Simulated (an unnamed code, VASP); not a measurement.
## Si (linear Si chain) in two plane-wave programs

One calculation is typed for both programs; each brings its own data sets. How far apart do they land? The cell is taken from a series of runs on this material, whose earlier steps may have relaxed, scaled, displaced or heated it; both programs get it as it stands.

Calculated with the unnamed code; plane waves, with VASP 6.6.1 beside it; PBE.

**1. Starting point**

The cell holds 1 atom: 1 Si. Cell: a = 7.500 Å, b = 7.500 Å, c = 2.892 Å, α = 90.0°, β = 90.0°, γ = 90.0°. Vacuum lies along a and b. The structure's axis is c.

**2. VASP: single point, PBE**

With cell and atoms fixed, the geometry can't cause a difference; cores, projectors, grids and the points listed under the comparison can.

Lines of VASP's logs that name or quote its potential files are left out.

INCAR

```
SYSTEM = Si
PREC = Accurate
ENCUT = 500
EDIFF = 1E-06
NELM = 200
ISMEAR = -1
SIGMA = 0.05
LREAL = .FALSE.
ALGO = Normal
GGA = PE
NBANDS = 8
ISPIN = 2
MAGMOM = -0
LORBIT = 11
LWAVE = .FALSE.
LCHARG = .FALSE.
ISIF = 2
LASPH = .TRUE.
GGA_COMPAT = .FALSE.
```

POSCAR

```
Si
1.0
    7.5000000000      0.0000000000      0.0000000000
    0.0000000000      7.5000000000      0.0000000000
    0.0000000000      0.0000000000      2.8916651016
Si
1
Direct
    0.5000000000      0.5000000000      0.0000000000
```

KPOINTS

```
Automatic mesh
0
Gamma
1 1 28
0 0 0
```

Potentials, in the order of the species: Si (PBE family, release 64).

Started as:

```sh
$ mpirun -np 1 vasp_std
```

Numbers of over 12 decimals in the logs are rounded to 6 here.

The log of the run:

```text
[banner, memory and clock lines left out]
running    1 mpi-ranks, on    1 nodes
 distrk:  each k-point on    1 cores,    1 groups
 distr:  one band on    1 cores,    1 groups

 POSCAR found type information on POSCAR Si
 POSCAR found :  1 types and       1 ions
 LDA part: xc-table for (Slater+PW92), standard interpolation
 POSCAR, INCAR and KPOINTS ok, starting setup
 FFT: planning ... GRIDC
 FFT: planning ... GRID_SOFT
 FFT: planning ... GRID
 WAVECAR not read
 entering main loop
       N       E                     dE             d eps       ncg     rms          rms(c)
DAV:   1     0.916952898447E+01    0.91695E+01   -0.10766E+03   480   0.281E+02
DAV:   2    -0.194224146935E+01   -0.11112E+02   -0.90675E+01   592   0.322E+01
DAV:   3    -0.251800496491E+01   -0.57576E+00   -0.55676E+00   704   0.977E+00
DAV:   4    -0.252089670038E+01   -0.28917E-02   -0.28907E-02   680   0.881E-01
DAV:   5    -0.252092153604E+01   -0.24836E-04   -0.24836E-04   720   0.787E-02    0.896E-01
DAV:   6    -0.250254801657E+01    0.18374E-01   -0.98023E-03   584   0.380E-01    0.509E-01
DAV:   7    -0.249215566874E+01    0.10392E-01   -0.23590E-02   560   0.597E-01    0.820E-02
DAV:   8    -0.249227973940E+01   -0.12407E-03   -0.25765E-03   552   0.232E-01    0.266E-02
DAV:   9    -0.249233390975E+01   -0.54170E-04   -0.82843E-05   560   0.491E-02    0.176E-02
DAV:  10    -0.249245884052E+01   -0.12493E-03   -0.25652E-05   496   0.352E-02    0.991E-03
DAV:  11    -0.249249036522E+01   -0.31525E-04   -0.46820E-06   536   0.134E-02    0.647E-03
DAV:  12    -0.249249890200E+01   -0.85368E-05   -0.65997E-07   568   0.473E-03    0.328E-03
DAV:  13    -0.249251253072E+01   -0.13629E-04   -0.49471E-06   504   0.996E-03    0.216E-03
DAV:  14    -0.249251245704E+01    0.73683E-07   -0.40510E-08   784   0.110E-03
   1 F= -.24925125E+01 E0= -.24856088E+01  d E =-.138073E-01  mag=     0.0000
```

OUTCAR, selected parts (step 2):

```text
ion  position               nearest neighbor table
   1  0.500  0.500  0.000-

  LATTYP: Found a simple tetragonal cell.
 ALAT       =     7.5000000000
 C/A-ratio  =     0.3855553469

 Subroutine GETGRP returns: Found 16 space group operations
 (whereof 16 operations were pure point group operations)

The static configuration has the point symmetry D_4h.

 Found     15 irreducible k-points:

   k-points           NKPTS =     15   k-points in BZ     NKDIM =     15   number of bands    NBANDS=      8

   dimension x,y,z NGX =    56 NGY =   56 NGZ =   24
   dimension x,y,z NGXF=   112 NGYF=  112 NGZF=   48

   ENCUT  =  500.0 eV  36.75 Ry    6.06 a.u.  13.67 13.67  5.27*2*pi/ulx,y,z

   NELECT =       4.0000    total number of electrons

 k-points in reciprocal lattice and weights: Automatic mesh
   0.00000000  0.00000000  0.00000000       0.036
   0.00000000  0.00000000  0.03571429       0.071
   0.00000000  0.00000000  0.07142857       0.071
   0.00000000  0.00000000  0.10714286       0.071
   0.00000000  0.00000000  0.14285714       0.071
   0.00000000  0.00000000  0.17857143       0.071
   0.00000000  0.00000000  0.21428571       0.071
   0.00000000  0.00000000  0.25000000       0.071
   0.00000000  0.00000000  0.28571429       0.071
[...]
0.00000000  0.00000000  0.46428571       0.071
   0.00000000  0.00000000  0.50000000       0.036

 average (electrostatic) potential at core
       1 -93.3813

 E-fermi :  -3.3064

 spin component 1
 k-point     1 :       0.0000    0.0000    0.0000
  band No.  band energies     occupation
      1     -10.8948      1.00000
      2      -3.7439      0.99984
      3      -3.7439      0.99984
      4       0.1493      0.00000
      5       1.5838      0.00000
      6       2.8295      0.00000
      7       3.3718      0.00000
      8       3.3718      0.00000

 k-point     2 :       0.0000    0.0000    0.0357
  band No.  band energies     occupation
      1     -10.8738      1.00000
      2      -3.7245      0.99977
      3      -3.7245      0.99977
      4       0.1718      0.00000
      5       1.6065      0.00000
      6       2.8517      0.00000
      7       3.3934      0.00000
      8       3.4736      0.00000

 k-point     3 :       0.0000    0.0000    0.0714
  band No.  band energies     occupation
      1     -10.8109      1.00000
      2      -3.6667      0.99926
      3      -3.6667      0.99926
      4       0.2389      0.00000
      5       1.6744      0.00000
      6       2.8040      0.00000
      7       2.9183      0.00000
      8       3.4582      0.00000

 k-point     4 :       0.0000    0.0000    0.1071
  band No.  band energies     occupation
      1     -10.7063      1.00000
      2      -3.5707      0.99497
      3      -3.5707      0.99497
      4       0.3492      0.00000
      5       1.7876      0.00000
      6       2.0003      0.00000
      7       3.0291      0.00000
      8       3.5654      0.00000

 k-point     5 :       0.0000    0.0000    0.1429
  band No.  band energies     occupation
      1     -10.5603      1.00000
      2      -3.4374      0.93214
      3      -3.4374      0.93214
      4       0.4915      0.00000
      5       1.1652      0.00000
      6       1.9460      0.00000
      7       3.1839      0.00000
      8       3.7141      0.00000

 k-point     6 :       0.0000    0.0000    0.1786
  band No.  band energies     occupation
      1     -10.3737      1.00000
      2      -3.2679      0.31642
      3      -3.2679      0.31642
      4       0.2386      0.00000
      5       0.7648      0.00000
      6       2.1495      0.00000
    ...

  Total        0.1412305      0.1412305     -5.1111360      0.0000000     -0.0000000      0.0000000
  in kB        1.3911327      1.3911327    -50.3451340      0.0000000     -0.0000000      0.0000000
  external PRESSURE =     -15.8542895 kB  Pullay stress =       0.0000000 kB

  energy-cutoff  :      500.00
  volume of cell :      162.66
      direct lattice vectors                 reciprocal lattice vectors
     7.500000000  0.000000000  0.000000000     0.133333333  0.000000000  0.000000000
     0.000000000  7.500000000  0.000000000     0.000000000  0.133333333  0.000000000
     0.000000000  0.000000000  2.891665102     0.000000000  0.000000000  0.345821513

 POSITION                                       TOTAL-FORCE (eV/Angst)
 -----------------------------------------------------------------------------------
      3.75000      3.75000      0.00000         0.000000      0.000000      0.000000
 -----------------------------------------------------------------------------------
    total drift:                               -0.000000     -0.000000      0.000000

  FREE ENERGIE OF THE ION-ELECTRON SYSTEM (eV)
  ---------------------------------------------------
  free  energy   TOTEN  =        -2.4925124570 eV

  energy  without entropy=       -2.4787051282  energy(sigma->0) =       -2.48560879

 total charge
# of ion       s       p       d       tot
------------------------------------------
    1        0.922   0.558   0.000   1.480

 magnetization (x)
# of ion       s       p       d       tot
------------------------------------------
    1        0.000   0.000   0.000   0.000

[... 6 further parts left out ...]
```

**3. The unnamed code: single point, PBE**

The unnamed code runs on its default PAW (the set named soft_2) files.

The same cell, functional, mesh and smearing now go to the unnamed code, which takes its cutoff from its data sets.

input.yaml

```yaml
crystal:
  lattice:
    - [7.5, 0.0, 0.0]
    - [0.0, 7.5, 0.0]
    - [0.0, 0.0, 2.8916651016]
  atoms:
    - { symbol: Si, position: [0.5, 0.5, 0.0], spin: 0.3 }
magnetization:
  spin_polarized: true
kpoints:
  mp_grid: { grid: [1, 1, 28] }
scf:
  occupations: { method: fermi_dirac, width: 0.05 }
hamiltonian:
  xc: pbe
output:
  transmission:
    e_range: [-2, 2]
    de: 0.035
    kmesh: [1, 1]
    reduced_basis: true
    leads: [[0, 0]]
  stress: true
```

Started as:

```sh
$ dft run input.yaml --threads 4 --pin off --max-ram 8192MiB --backend cpu --events-out ev --progress --plain --runs-dir out
```

The log of the run:

```text
Engine: dft, aarch64-unknown-linux-gnu
Pseudopotentials: kind: paw
Pseudopotential: Si, paw, valence charge 4, recommended cutoff 420 eV (normal), Si.paw
Functional definition: PBE
  parameter kappa = 0.804
  parameter beta = 0.066725
  exchange = pbe_x(kappa = kappa, mu = beta*pi^2/3)
  correlation = pbe_c(beta = beta)
Crystal: 1 atoms, lattice volume = 162.656 Å³
Basis set: ecut = 420 eV, 3185 PW (Γ)
Bands: 7, of which v1, the nominal top of the filled ones, is band 2 counted from 1 (1 counted from 0)
Symmetry: 16 space group operations
Space group: P4/mmm (ITA 123), of the structure as read, at distance tolerance 5.5e-5 Å
Magnetic group: BNS 123.339 (UNI 999), of the structure as read, at distance tolerance 5.5e-5 Å
k-points: 15 of 28
Non-local potential: Si, projectors of the file, l = 0: 2, l = 1: 2, l = 2: 2
PAW form: soft (Blöchl's): semilocal exchange-correlation on the pseudo side does not see the compensation charge
PAW one-centre angular grid: Si, 110 points (default); XC on 64 Gauss nodes
Initial density: superposition of atomic densities (neutral atoms: chi_scale 0, normalization atom)
Starting moments: Σ|m| = 0.3 μB on 1 of 1 site
Initial wavefunctions: pseudopotential atomic-orbital guess
Functional: x = pbe(κ = 0.804, μ = 0.219515), c = pbe(β = 0.066725)
iter 1 solved again at ethr=2.44e-3 eV; its pass at ethr=3.10e-3 eV (dr2=9.76e-2 eV) is discarded
SCF iter   1: F=—  HF=-632.901851 eV  |F-HF|=—  |Δ(HF+E_count)|=         —  Δρ=3.45e-3 (↑2.93e-3 ↓3.45e-3)  dr2=9.81e-2  dr2_m=1.98e-3  M=0.215 μB ∫|m|=0.215 μB  β_m=0.30  ethr=2.44e-3  ⟨swp⟩=1.0  Hψ=2701  notcnv=0
preconditioner: auto → LDOS  [metal: Δε(μ)=0.062 eV  Ē_g=7.864 eV  σ=0.050 eV  W_gap=0.28  n_scr=8 (ndim 8)  ℏωp=5.8 eV  f_vac=0.509  D(μ)=1.91/eV (n_scr^D=8)]
spin=Collinear: LDOS preconditioning applied to the charge; magnetization (m = ρ↑ − ρ↓) channel mixes plain (no charge-response kernel on spin).
SCF iter   2: F=—  HF=-632.887588 eV  |F-HF|=—  |Δ(HF+E_count)|=   1.43e-2  Δρ=2.57e-3 (↑2.21e-3 ↓2.57e-3)  dr2=5.22e-2  dr2_m=1.52e-3  M=0.192 μB ∫|m|=0.192 μB  β_m=0.30  ethr=2.44e-3  ⟨swp⟩=1.0  Hψ=210  notcnv=0
preconditioner: auto → none  [insulator: Δε(μ)=0.137 eV  Ē_g=7.838 eV  σ=0.050 eV  W_gap=0.50  n_scr=8 (ndim 8)  ℏωp=5.8 eV  f_vac=0.515  D(μ)=1.73/eV (n_scr^D=8)  ε∞_Penn≈1.6]
spin-set hold released at iteration 2 (site moments show no strong build): the magnetisation degrees of freedom join the quasi-Newton model from the next iteration; the mixer history was kept
SCF iter   3: F=—  HF=-632.870793 eV  |F-HF|=—  |Δ(HF+E_count)|=   1.68e-2  Δρ=1.28e-3 (↑1.28e-3 ↓1.11e-3)  dr2=2.55e-3  dr2_m=1.02e-3  M=0.175 μB ∫|m|=0.175 μB  β_m=0.30  ethr=1.30e-3  ⟨swp⟩=3.0  Hψ=357  notcnv=0
SCF iter   4: F=—  HF=-632.874984 eV  |F-HF|=—  |Δ(HF+E_count)|=   4.19e-3  Δρ=1.06e-3 (↑1.06e-3 ↓8.70e-4)  dr2=8.57e-4  dr2_m=9.35e-4  M=0.171 μB ∫|m|=0.171 μB  β_m=0.65  ethr=6.37e-5  ⟨swp⟩=2.9  Hψ=338  notcnv=0
SCF iter   5: F=—  HF=-632.879117 eV  |F-HF|=—  |Δ(HF+E_count)|=   4.13e-3  Δρ=3.50e-4 (↑3.14e-4 ↓3.50e-4)  dr2=1.52e-5  dr2_m=1.63e-4  M=0.140 μB ∫|m|=0.141 μB  β_m=0.82  ethr=2.14e-5  ⟨swp⟩=2.0  Hψ=420  notcnv=0
SCF iter   6: F=—  HF=-632.879716 eV  |F-HF|=—  |Δ(HF+E_count)|=   5.98e-4  Δρ=1.51e-4 (↑1.51e-4 ↓1.36e-4)  dr2=1.50e-6  dr2_m=3.07e-5  M=0.107 μB ∫|m|=0.109 μB  β_m=0.91  ethr=3.79e-7  ⟨swp⟩=2.0  Hψ=329  notcnv=0
SCF iter   7: F=—  HF=-632.879993 eV  |F-HF|=—  |Δ(HF+E_count)|=   2.78e-4  Δρ=1.14e-4 (↑1.08e-4 ↓1.14e-4)  dr2=2.34e-7  dr2_m=1.84e-5  M=0.083 μB ∫|m|=0.084 μB  β_m=0.96  ethr=3.75e-8  ⟨swp⟩=3.0  Hψ=346  notcnv=0
SCF iter   8: F=—  HF=-632.880377 eV  |F-HF|=—  |Δ(HF+E_count)|=   3.84e-4  Δρ=1.38e-5 (↑1.22e-5 ↓1.38e-5)  dr2=5.80e-8  dr2_m=2.43e-7  M=0.009 μB ∫|m|=0.009 μB  β_m=0.98  ethr=2.50e-9  ⟨swp⟩=11.4  Hψ=1839  notcnv=0
SCF iter   9: F=—  HF=-632.880382 eV  |F-HF|=—  |Δ(HF+E_count)|=   4.78e-6  Δρ=3.89e-7 (↑3.89e-7 ↓3.48e-7)  dr2=9.25e-10  dr2_m=7.57e-11  M=0.000 μB ∫|m|=0.000 μB  β_m=0.99  ethr=1.45e-9  ⟨swp⟩=7.1  Hψ=1250  notcnv=0
SCF iter  10: F=—  HF=-632.880382 eV  |F-HF|=—  |Δ(HF+E_count)|=  1.31e-10  Δρ=1.18e-7 (↑1.01e-7 ↓1.18e-7)  dr2=2.63e-11  dr2_m=1.61e-11  M=-0.000 μB ∫|m|=0.000 μB  β_m=0.95  ethr=2.31e-11  ⟨swp⟩=4.0  Hψ=791  notcnv=0
SCF iter  11: F=-632.880382 eV  HF=-632.880382 eV  |F-HF|=1.25e-12  |Δ(HF+E_count)|=  3.29e-10  Δρ=1.92e-8 (↑1.50e-8 ↓1.92e-8)  dr2=3.37e-13  dr2_m=4.14e-13  M=-0.000 μB ∫|m|=0.000 μB  ethr=1.00e-12  ⟨swp⟩=3.3  Hψ=548  notcnv=0
SCF 1 converged in 11 iterations: F = -632.880382 eV  dr2 = 3.37e-13
  greatest PAW one-centre occupation: 0.731 electrons in one spin orbital (limit 2), on the Si atom at site 0 (counted from 0), in its partial waves of l = 0
WARN: the starting moments were not kept: the SCF closed with an absolute magnetisation of 1.2e-5 μB, where they sum to 0.3 μB in size (1 site). That is at most 0.1 of that sum. Measured as dr2_m measures the in/out step, that magnetisation stands 1.3e-11 eV from none, at or under the dr2_threshold of 1.0e-7 eV: it is no larger than a step whose dr2_m would equal this threshold. The system may hold no moment; this SC [...]
transmission: 8 of 48 steps passed
transmission: 12 of 48 steps passed
[...]
transmission: 48 of 48 steps passed
SCF converged after 11 iterations
Magnetization: -0.0000 μB (2.0000 up, 2.0000 down)
Absolute magnetization: 0.0000 μB (∫|ρ↑−ρ↓|, with the PAW one-centre terms)
Spin contamination: 0.0000 ħ² per cell (⟨S²⟩ above its minimum at these occupations)
Per-site moments (μB) at R_I (Å): [(-5.552438729312588e-6, 1.192812)]
Free energy (F): -632.880382 eV
Harris-Foulkes:  -632.880382 eV  (|F-HF|=1.25e-12)
Internal energy: -632.866575 eV  (E = F + TS)
E sigma→0 (E₀):  -632.873478 eV
Entropy (-TS):   -0.013807 eV (-13.807 meV/atom)
Fermi energy:    -3.256795 eV
--- Per-component energies (eV) ---
  E_band       = -26.910818
  E_kinetic    = 33.073668
  E_local      = -139.253210  (includes V_loc(G=0)·N_el)
  E_nonlocal   = 25.786884
  E_hartree    = 47.934793
  E_xc         = -51.124208
  E_vxc        = -41.057556  (∫ρ·V_xc dr)
  E_paw        = -511.566717  (= ΣΔE_a)
  E_vpaw       = -1.330203  (= ΣTr[D̂ρ^β])
  E_aug_tail   = 0.000008  (compensation charges beyond the density's cutoff)
  E_ewald      = -37.717793
  E_smearing   = -0.013807  (= −TS)
  E_closure    = 0.000000  (closes the sum)
  Σ components = -632.880382   (vs F -632.880382, Δ=0.00e0)
--- Stress (GPa, compression-positive) ---
        0.141736       0.000000       0.000000
        0.000000       0.141736       0.000000
        0.000000       0.000000      -5.033789
  P = ⅓ Tr σ = -1.5834 GPa (-15.834 kbar)
--- Band table (eV; the first three rows and the last of 30) ---
  k-point 0 ↑: bands = ["-10.8450", "-3.6943", "-3.6943", "0.1997", "1.6304", "2.8775", "3.4223"]
  k-point 1 ↑: bands = ["-10.8240", "-3.6749", "-3.6749", "0.2222", "1.6531", "2.8997", "3.4440"]
  k-point 2 ↑: bands = ["-10.7611", "-3.6171", "-3.6171", "0.2893", "1.7210", "2.8542", "2.9662"]
  k-point 14 ↓: bands = ["-7.6811", "-5.3636", "-1.1439", "-1.1439", "2.8222", "2.8222", "4.6562"]
--- Transmission ---
  basis      : 497 plane waves across, 4 finite elements along
  points     : 1, standing for a mesh of 1 x 1
  filling    : by the input's occupations and mesh, since the crystals that have channels conduct as metals do. If one of these is a semiconductor, that mesh has misplaced its level
  energies   : 115 from -2.000000 to 1.990000 eV about the Fermi level, 0.035000 eV apart; the leads are filled to 0.000000 eV, and channels, transmission and decay are at -0.005000 eV
  crystal 0  : Si1, at the sites [0, 0], period 2.8917 Å: whole cells are its period
    offset         : up to 0.0000 Å between an atom of the period and one for which it stands
    filled         : 4.1 meV over the level at which it is neutral
    channels       : 3.000000e0 up, 3.000000e0 down
    conductance    : 4.1323e14 S/m² at 300 K; may be off by some 0.0 % by where its bands' edges are placed, 0.0 % from the distance to neutral
```

The job ended after 9.5 s (4 threads of Arm Neoverse V1, shared host).

**4. Differences**

Known differences besides the potentials themselves: the cutoff is 420 eV in the unnamed code and 500 eV in VASP. Total energies have different zeros and are not compared.

Both answers:

| quantity | unnamed code | VASP | difference |
| --- | --- | --- | --- |
| pressure (GPa) | -1.58 | -1.59 | 0.00 |

**5. Summary of results**

| Item | Value |
| --- | --- |
| difference in pressure (single point, PBE) | 0.0020 GPa |

**Reading.** The difference in pressure is 0.0020 GPa (single point, PBE), within the 1 GPa picked in this series as the mark of a large difference. Such differences can come from data sets, numerical settings and the points named under the comparisons, not from the functional's error against experiment.

[Lines on the potential files, build, host, timing and source positions are cut from VASP's logs without a mark.]

[Logs are printed without paths, hosts, clocks, repeated set-up lines and the standing remarks that a program may print on its own settings, such as how far it seeks lower states.]

[Hosts, paths, dates, database ids (printed as entryN), source tags and the programs' standing remarks are cut or masked in the printed files.]

[VASP runs that did not converge can be left out without a line of their own.]
